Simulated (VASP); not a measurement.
A 71-atom supercell of AlN (wurtzite) holds Zr on the Al site with a neighbouring N vacancy in charge state +1. It is relaxed twice, with the total moment held at 1 and at 3 μB. All values below come from PBE GGA, VASP's PBE PAW potentials (set 64) (plane waves; VASP). Numerical set-up: PREC = Normal, LREAL = Auto, ISYM = 0, NELECT = 291.0, EDIFF = 1E-5, 400 eV cut-off, 1×1×1 Γ-centred mesh, Gaussian smearing of 0.050 eV, potentials Al N Zr_sv.

The cell is charged, with a uniform compensating background. The supercell is sampled at Γ alone, which is coarse: total energies, pressure and levels can be off, energies of defects by several tenths of an eV.

### Question
Which spin state lies lower, and by how much?

### Answer
The state with 1 μB lies lower, by 1.96 eV.

The cell is a supercell with a defect, built from AlN (wurtzite).
